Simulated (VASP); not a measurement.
# TaNiGe (P4/mmm) in VASP: single point with PBE

Aim: the single point of TaNiGe with PBE.

Everything below comes from runs of VASP 6.6.1. Logs are shortened: lines on timing, memory, paths and dates and some standing lists are left out, and cuts for length are marked.

## 1. The cell of the first run

Symmetry: P4/mmm, No. 123, tetragonal system. Conventional cell: a = 3.555 Å, b = 3.555 Å, c = 4.445 Å, α = 90.00°, β = 90.00°, γ = 90.00°. Within 3.4 Å of Ta (site symmetry 4/mmm) lie 4 Ge at 2.51 Å and 8 Ni at 3.36 Å. Within 2.9 Å of Ni (site symmetry 4/mmm) lie 2 Ge at 2.22 Å. Within 2.9 Å of Ge (site symmetry 4/mmm) lie 2 Ni at 2.22 Å and 4 Ta at 2.51 Å.

## 2. Single point, PBE

INCAR

```
SYSTEM = TaNiGe
PREC = Accurate
ENCUT = 690
EDIFF = 1E-6
ISMEAR = 0
SIGMA = 0.2
LREAL = .False.
LASPH = .True.
NELM = 120
ALGO = Normal
ISIF = 2
LWAVE = .False.
LCHARG = .True.
GGA = PE
LELF = .True.
LVHAR = .True.
NBANDS = 54
GGA_COMPAT = .False.
```

KPOINTS

```
regular mesh
0
Gamma
  6 6 4
  0 0 0
```

POSCAR

```
TaNiGe
1.0
    0.0000000000      3.5551594246      0.0000000000
    0.0000000000      0.0000000000      4.4445181313
    7.1103188493      0.0000000000      0.0000000000
Ta Ni Ge
2 2 2
Direct
    0.5000000000      0.5000000000      0.2500000000
    0.5000000000      0.5000000000      0.7500000000
    0.0000000000      0.0000000000      0.0000000000
    0.0000000000      0.0000000000      0.5000000000
    0.0000000000      0.5000000000      0.5000000000
    0.0000000000      0.5000000000      0.0000000000
```

Potentials or basis: VASP PAW PBE potentials, release 64 (Ta_sv_GW, Ni_sv_GW, Ge_d).

Run with:

```
$ cat potpaw_PBE.64/Ta_sv_GW/POTCAR potpaw_PBE.64/Ni_sv_GW/POTCAR potpaw_PBE.64/Ge_d/POTCAR > POTCAR
$ mpirun -np 1 vasp_std > vasp.out
```

OUTCAR:

```text
SYSTEM = TaNiGe
   PREC = Accurate
   ENCUT = 690
   EDIFF = 1E-6
   ISMEAR = 0
   LREAL = .False.
   LASPH = .True.
   NELM = 120
   ISIF = 2
   GGA = PE

 ion  position               nearest neighbor table
   1  0.500  0.500  0.250-   5 2.51   6 2.51   5 2.51   6 2.51
   2  0.500  0.500  0.750-   5 2.51   6 2.51   5 2.51   6 2.51
   3  0.000  0.000  0.000-   6 2.22   6 2.22
   4  0.000  0.000  0.500-   5 2.22   5 2.22
   5  0.000  0.500  0.500-   4 2.22   4 2.22   1 2.51   2 2.51   1 2.51   2 2.51
   6  0.000  0.500  0.000-   3 2.22   3 2.22   1 2.51   2 2.51   1 2.51   2 2.51

  LATTYP: Found a simple orthorhombic cell.
 ALAT       =     3.5551594246
 B/A-ratio  =     1.2501600070
 C/A-ratio  =     2.0000000000

  Lattice vectors:

 A1 = (   0.0000000000,   3.5551594246,   0.0000000000)
 A2 = (   0.0000000000,   0.0000000000,   4.4445181313)
 A3 = (   7.1103188493,   0.0000000000,   0.0000000000)

Analysis of symmetry for initial positions (statically):
=====================================================================
 Subroutine PRICEL returns following result:

  LATTYP: Found a simple tetragonal cell.
 ALAT       =     3.5551594246
 C/A-ratio  =     1.2501600070

  Lattice vectors:

 A1 = (   0.0000000000,  -3.5551594246,   0.0000000000)
 A2 = (   3.5551594246,   0.0000000000,   0.0000000000)
 A3 = (   0.0000000000,   0.0000000000,   4.4445181313)

   2 primitive cells build up your supercell.

 Routine SETGRP: Setting up the symmetry group for a
 simple orthorhombic supercell.

 Subroutine GETGRP returns: Found  8 space group operations
 (whereof  8 operations were pure point group operations)
 out of a pool of  8 trial point group operations.

The static configuration has the point symmetry D_2h.

Analysis of symmetry for dynamics (positions and initial velocities):
=====================================================================
 Subroutine PRICEL returns following result:

  LATTYP: Found a simple tetragonal cell.
 ALAT       =     3.5551594246
 C/A-ratio  =     1.2501600070

  Lattice vectors:

 A1 = (   0.0000000000,  -3.5551594246,   0.0000000000)
 A2 = (   3.5551594246,   0.0000000000,   0.0000000000)
 A3 = (   0.0000000000,   0.0000000000,   4.4445181313)

   2 primitive cells build up your supercell.

 Routine SETGRP: Setting up the symmetry group for a
 simple orthorhombic supercell.

 Subroutine GETGRP returns: Found  8 space group operations
 (whereof  8 operations were pure point group operations)
 out of a pool of  8 trial point group operations.

The dynamic configuration has the point symmetry D_2h.

 Subroutine INISYM returns: Found  8 space group operations
 (whereof  8 operations are pure point group operations),
 and found     2 'primitive' translations

----------------------------------------------------------------------------------------

                                     Primitive cell

  volume of cell :      56.1750

  direct lattice vectors                    reciprocal lattice vectors
     0.000000000 -3.555159425  0.000000000     0.000000000 -0.281281338  0.000000000
     3.555159425  0.000000000  0.000000000     0.281281338  0.000000000  0.000000000
     0.000000000  0.000000000  4.444518131     0.000000000  0.000000000  0.224996270

  length of vectors
     3.555159425  3.555159425  4.444518131     0.281281338  0.281281338  0.224996270

  position of ions in fractional coordinates (direct lattice)
     0.500000000  0.500000000  0.500000000
     0.000000000  0.000000000  0.000000000
     0.000000000  0.000000000  0.500000000

  ion indices of the primitive-cell ions
   primitive index   ion index
                 1           1
                 2           3
                 3           5

----------------------------------------------------------------------------------------

 KPOINTS: regular mesh

Automatic generation of k-mesh.
 Grid dimensions read from file:
 generate k-points for:    6    6    4

 Generating k-lattice:

  Cartesian coordinates                     Fractional coordinates (reciprocal lattice)
     0.000000000  0.046880223  0.000000000     0.166666667  0.000000000  0.000000000
     0.000000000  0.000000000  0.037499378     0.000000000  0.166666667  0.000000000
     0.035160167  0.000000000  0.000000000     0.000000000  0.000000000  0.250000000

  Length of vectors
     0.046880223  0.037499378  0.035160167

  Shift w.r.t. Gamma in fractional coordinates (k-lattice)
     0.000000000  0.000000000  0.000000000

 Subroutine IBZKPT returns following result:
 ===========================================

 Found     48 irreducible k-points:

 Following reciprocal coordinates:
            Coordinates               Weight
  0.000000  0.000000  0.000000      1.000000
  0.166667  0.000000  0.000000      2.000000
  0.333333  0.000000  0.000000      2.000000
  0.500000  0.000000  0.000000      1.000000
  0.000000  0.166667  0.000000      2.000000
  0.166667  0.166667  0.000000      4.000000
[... 16 lines left out ...]
  0.333333  0.166667  0.250000      8.000000
  0.500000  0.166667  0.250000      4.000000
 [... further k-points ...]
   k-points           NKPTS =     48   k-points in BZ     NKDIM =     48   number of bands    NBANDS=     54
   number of dos      NEDOS =    301   number of ions     NIONS =      6
   total plane-waves  NPLWV =  76800
   dimension x,y,z NGX =    30 NGY =   40 NGZ =   64
   dimension x,y,z NGXF=    60 NGYF=   80 NGZF=  128
   ions per type =               2   2   2
   NGX,Y,Z   is equivalent  to a cutoff of  14.03, 14.96, 14.96 a.u.
   NGXF,Y,Z  is equivalent  to a cutoff of  28.06, 29.92, 29.93 a.u.
 SYSTEM =  TaNiGe
   PREC   = accura    normal or accurate (medium, high low for compatibility)
   ISTART =      0    job   : 0-new  1-cont  2-samecut
   ICHARG =      2    charge: 1-file 2-atom 10-const
   ISPIN  =      1    spin polarized calculation?
   LNONCOLLINEAR =      F non collinear calculations
   LSORBIT =      F    spin-orbit coupling
   LASPH  =      T    aspherical Exc in radial PAW
   ENCUT  =  690.0 eV  50.71 Ry    7.12 a.u.   7.61  9.52 15.23*2*pi/ulx,y,z
   NELM   =    120;   NELMIN=  2; NELMDL= -5     # of ELM steps
   EDIFF  = 0.1E-05   stopping-criterion for ELM
   LREAL  =      F    real-space projection
   EDIFFG = 0.1E-04   stopping-criterion for IOM
   NSW    =      0    number of steps for IOM
   IBRION =     -1    ionic relax: 0-MD 1-quasi-New 2-CG
   NFREE  =      0    steps in history (QN), initial steepest desc. (CG)
   ISIF   =      2    stress and relaxation
   ISYM   =      2    0-nonsym 1-usesym 2-fastsym
   POTIM  = 0.5000    time-step for ionic-motion
   TEBEG  =    0.0;   TEEND  =   0.0 temperature during run
   PSTRESS=    0.0 pullay stress
   NELECT =      90.0000    total number of electrons
   NUPDOWN=      -1.0000    fix difference up-down
   EMIN   =  10.00;   EMAX   =-10.00  energy-range for DOS
   EFERMI =   0.00;   METHOD = LEGACY
   ISMEAR =     0;   SIGMA  =   0.20  broadening in eV -4-tet -1-fermi 0-gaus
   EFERMI_NEDOS =   21; number of points for ismear=-14 and -15
   IALGO  =     38    algorithm
   IMIX   =      4    mixing-type and parameters
     AMIX     =   0.40;   BMIX     =  1.00
     AMIX_MAG =   1.60;   BMIX_MAG =  1.00
  volume/ion in A,a.u.               =      18.72       126.36
  Fermi-wavevector in a.u.,A,eV,Ry     =   1.520424  2.873185 31.452441  2.311689
  Thomas-Fermi vector in A             =   2.629276
   LORBIT       =      0    0 simple, 1 ext, 2 COOP (PROOUT), +10 PAW based schemes
   GGA     = PE    functional components
   LHFCALC =     F    Hartree Fock is set to
   AEXX    =    0.0000 exact exchange contribution
   IVDW    =     0    specifies the selected vdW correction
   LEPSILON=     F    determine dielectric tensor
   LRPA    =     F    only Hartree local field effects (RPA)
 non-spin polarized calculation
 Gauss-broadening in eV      SIGMA  =   0.20
  energy-cutoff  :      690.00
  volume of cell :      112.35
 maximum number of plane-waves:      4651
   NGX = 15   NGY = 19   NGZ = 31

 number of electron      89.9999994 magnetization

 Free energy of the ion-electron system (eV)
  ---------------------------------------------------
  ext. energy  EPLUGINS =         0.00000000
  ---------------------------------------------------
  free energy    TOTEN  =       -46.35425790 eV

  energy without entropy =      -46.25880013  energy(sigma->0) =      -46.30652901

 E-fermi :   6.5166     XC(G=0): -11.4482

 val. band max:        6.5143007059   @ k =   0.5000   0.1667   0.5000
 cond. band min:       6.5200488435   @ k =   0.3333   0.5000   0.0000
 fundamental gap:      0.0057481377
 Fermi energy:         6.5165798912

 k-point     1 :       0.0000    0.0000    0.0000
  band No.  band energies     occupation
      1     -95.9788      2.00000
      2     -95.9785      2.00000
      3     -62.1512      2.00000
      4     -62.1484      2.00000
      5     -56.7262      2.00000
      6     -56.7259      2.00000
[... 46 lines left out ...]
     53       9.6698      0.00000
     54      10.7420      0.00000

 k-point     2 :       0.1667    0.0000    0.0000
  band No.  band energies     occupation
      1     -95.9786      2.00000
      2     -95.9785      2.00000
      3     -62.1505      2.00000
      4     -62.1478      2.00000
      5     -56.7261      2.00000
      6     -56.7260      2.00000
[... 46 lines left out ...]
     53      10.0171      0.00000
     54      10.2145      0.00000

 k-point     3 :       0.3333    0.0000    0.0000
  band No.  band energies     occupation
      1     -95.9785      2.00000
      2     -95.9784      2.00000
      3     -62.1491      2.00000
      4     -62.1465      2.00000
      5     -56.7260      2.00000
      6     -56.7259      2.00000
[... 46 lines left out ...]
     53      10.1909      0.00000
     54      10.3677      0.00000
[... 1084 lines left out ...]
 k-point    23 :       0.3333    0.1667    0.2500
  band No.  band energies     occupation
      1     -95.9785      2.00000
      2     -95.9785      2.00000
      3     -62.1487      2.00000
      4     -62.1469      2.00000
      5     -56.7262      2.00000
      6     -56.7262      2.00000
[... 46 lines left out ...]
     53       9.9285      0.00000
     54      11.5024      0.00000

 k-point    24 :       0.5000    0.1667    0.2500
  band No.  band energies     occupation
      1     -95.9785      2.00000
      2     -95.9784      2.00000
      3     -62.1480      2.00000
      4     -62.1463      2.00000
      5     -56.7262      2.00000
      6     -56.7262      2.00000
[... 46 lines left out ...]
     53      10.1279      0.00000
     54      10.8343      0.00000

 [... further k-points ...]
[... 5 lines left out ...]
  --------------------------------------------------------------------------------------
  -------------------------------------------------------------------------------------
  Total       -0.2877690     -0.2033146      0.1065032      0.0000000      0.0000000      0.0000000
  in kB       -4.1037583     -2.8993875      1.5187989      0.0000000      0.0000000      0.0000000
  external PRESSURE =      -1.8281156 kB  Pullay stress =       0.0000000 kB

 VOLUME and BASIS-vectors are now :
 -----------------------------------------------------------------------------
  energy-cutoff  :      690.00
  volume of cell :      112.35
      direct lattice vectors                 reciprocal lattice vectors
     0.000000000  3.555159425  0.000000000     0.000000000  0.281281338  0.000000000
     0.000000000  0.000000000  4.444518131     0.000000000  0.000000000  0.224996270
     7.110318849  0.000000000  0.000000000     0.140640669  0.000000000  0.000000000

 POSITION                                       TOTAL-FORCE (eV/Angst)
 -----------------------------------------------------------------------------------
      1.77758      1.77758      2.22226        -0.000000      0.000000      0.000000
      5.33274      1.77758      2.22226        -0.000000      0.000000     -0.000000
      0.00000      0.00000      0.00000         0.000000      0.000000      0.000000
      3.55516      0.00000      0.00000         0.000000      0.000000      0.000000
      3.55516      0.00000      2.22226        -0.000000      0.000000      0.000000
      0.00000      0.00000      2.22226        -0.000000      0.000000      0.000000
 -----------------------------------------------------------------------------------
    total drift:                                0.000000      0.000000      0.000000

  FREE ENERGIE OF THE ION-ELECTRON SYSTEM (eV)
  ---------------------------------------------------
  free  energy   TOTEN  =       -46.3542578963 eV

  energy  without entropy=      -46.2588001266  energy(sigma->0) =      -46.30652901
```

Wall time 17 min (1 thread of Intel Xeon Platinum 8259CL at 2.50GHz (Skylake/Cascade Lake), shared host); peak memory 0.58 GiB.

What came out:

```
Free energy            : -46.3543 eV
Pressure               : -0.2 GPa
Band gap on the k mesh : zero (bands 45 and 46 overlap by 1.18 eV)
```

Caveat: spin-orbit coupling is left out, which moves the levels of the heavy elements. Spin polarisation is off, so any magnetic state and its effect on volume and gap are missing.
